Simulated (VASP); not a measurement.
Output of a VASP run:

**OSZICAR**
```
       N       E                     dE             d eps       ncg     rms          rms(c)
DAV:   1     0.934117295192E+02    0.93412E+02   -0.74742E+03   528   0.994E+02
DAV:   2    -0.132414293673E+01   -0.94736E+02   -0.89784E+02   605   0.253E+02
DAV:   3    -0.509406007880E+01   -0.37699E+01   -0.37568E+01   635   0.515E+01
DAV:   4    -0.511142865822E+01   -0.17369E-01   -0.17367E-01   550   0.367E+00
DAV:   5    -0.511152488477E+01   -0.96227E-04   -0.96225E-04   610   0.256E-01    0.833E+00
DAV:   6    -0.481196487160E+01    0.29956E+00   -0.63431E-01   672   0.127E+01    0.639E+00
DAV:   7    -0.479918992595E+01    0.12775E-01   -0.14268E-01   555   0.317E+00    0.279E+00
DAV:   8    -0.479679366741E+01    0.23963E-02   -0.19549E-02   535   0.205E+00    0.229E-01
DAV:   9    -0.479646144816E+01    0.33222E-03   -0.23655E-03   605   0.796E-01    0.748E-02
DAV:  10    -0.479645021495E+01    0.11233E-04   -0.16797E-04   535   0.166E-01    0.303E-02
DAV:  11    -0.479645739324E+01   -0.71783E-05   -0.53703E-05   580   0.980E-02    0.235E-02
DAV:  12    -0.479645499216E+01    0.24011E-05   -0.11750E-05   570   0.528E-02    0.600E-03
DAV:  13    -0.479645503381E+01   -0.41643E-07   -0.88923E-07   285   0.711E-03
   1 F= -.47964550E+01 E0= -.47963426E+01  d E =-.479646E+01
       N       E                     dE             d eps       ncg     rms          rms(c)
DAV:   1    -0.511528656645E+01   -0.31883E+00   -0.65608E+00   540   0.332E+01    0.478E+00
DAV:   2    -0.484102806484E+01    0.27426E+00   -0.64195E-01   535   0.121E+01    0.174E+00
DAV:   3    -0.480910504012E+01    0.31923E-01   -0.80566E-02   560   0.312E+00    0.169E+00
DAV:   4    -0.480464458150E+01    0.44605E-02   -0.75262E-03   540   0.678E-01    0.282E-01
DAV:   5    -0.480425419512E+01    0.39039E-03   -0.16518E-03   605   0.606E-01    0.575E-02
DAV:   6    -0.480426452084E+01   -0.10326E-04   -0.21959E-04   560   0.164E-01    0.224E-02
DAV:   7    -0.480427191883E+01   -0.73980E-05   -0.75930E-06   605   0.205E-02    0.832E-03
DAV:   8    -0.480427242033E+01   -0.50149E-06   -0.98283E-07   434   0.105E-02
   2 F= -.48042724E+01 E0= -.48041600E+01  d E =-.781739E-02
       N       E                     dE             d eps       ncg     rms          rms(c)
DAV:   1    -0.483541428350E+01   -0.31142E-01   -0.60388E-01   540   0.986E+00    0.123E+00
DAV:   2    -0.480895964177E+01    0.26455E-01   -0.64926E-02   545   0.402E+00    0.431E-01
DAV:   3    -0.480625070192E+01    0.27089E-02   -0.84927E-03   545   0.967E-01    0.427E-01
DAV:   4    -0.480601035001E+01    0.24035E-03   -0.73502E-04   550   0.281E-01    0.352E-02
DAV:   5    -0.480598281922E+01    0.27531E-04   -0.26414E-04   550   0.253E-01    0.446E-02
DAV:   6    -0.480598195816E+01    0.86106E-06   -0.38621E-05   565   0.894E-02    0.704E-03
DAV:   7    -0.480598215618E+01   -0.19802E-06   -0.38927E-07   335   0.503E-03
   3 F= -.48059822E+01 E0= -.48058697E+01  d E =-.952712E-02
```

**OUTCAR**
```
------------------------ aborting loop because EDIFF is reached ----------------------------------------
  FORCE on cell =-STRESS in cart. coord.  units (eV):
  Direction    XX          YY          ZZ          XY          YZ          ZX
  --------------------------------------------------------------------------------------
  Total        0.0020225      0.0020225      0.0020225     -0.0000000      0.0000000     -0.0000000
  in kB        0.0559037      0.0559037      0.0559037     -0.0000000      0.0000000     -0.0000000
  external PRESSURE =       0.0559037 kB  Pullay stress =       0.0000000 kB
  volume of cell :       57.96
      direct lattice vectors                 reciprocal lattice vectors
    -0.000000000  3.071695394  3.071695394    -0.162776557  0.162776557  0.162776557
     3.071695394 -0.000000000  3.071695394     0.162776557 -0.162776557  0.162776557
     3.071695394  3.071695394  0.000000000     0.162776557  0.162776557 -0.162776557
  FREE ENERGIE OF THE ION-ELECTRON SYSTEM (eV)
  ---------------------------------------------------
  free  energy   TOTEN  =        -4.8059821562 eV

  energy  without entropy=       -4.8057572840  energy(sigma->0) =       -4.80586972

 reached required accuracy - stopping structural energy minimisation
```
(Selected blocks of OUTCAR.)

### POSCAR
```
HgSe
1
    0.0000000000     3.0400000000     3.0400000000
    3.0400000000     0.0000000000     3.0400000000
    3.0400000000     3.0400000000     0.0000000000
Hg Se
1 1
Direct
  0.0000000000   0.0000000000   0.0000000000
  0.2500000000   0.2500000000   0.2500000000
```

**Question.** Write an INCAR and KPOINTS that could have produced this output.

**Answer.** Several could match; the one computed here: the input of the run itself, PBEsol GGA, plane waves, VASP's PBE PAW potentials (set 64).

KPOINTS:
```
K-points
0
G
7 7 7
0 0 0
```

INCAR:
```
# general
SYSTEM =HgSe
PREC   =Accurate
ENCUT  =400   # plane-wave cut-off (eV)
LREAL  =.False.   # projection in real space or not
LASPH  =.True.

# electronic loop
EDIFF  =1E-6
NELM   =100   # most electronic steps
ALGO   =Normal   # blocked Davidson
LMAXMIX=6   # l cut-off of mixed one-centre charges

# smearing
ISMEAR =0
SIGMA  =0.05

# functional
GGA    =PS   # PBEsol

# ions
IBRION =2   # conjugate gradients
NSW    =60
ISIF   =3
EDIFFG =-0.01   # ionic stop

# output
LWAVE  =.False.
LCHARG =.False.
```

POTCAR, in this order: Hg Se (PBE.64 set). Program: vasp_std.

Energy and stress use the plane-wave basis of the starting cell.

The compound is HgSe in the zinc blende structure. This run relaxes it. Symmetry was kept, so distortions that lower it aren't found.
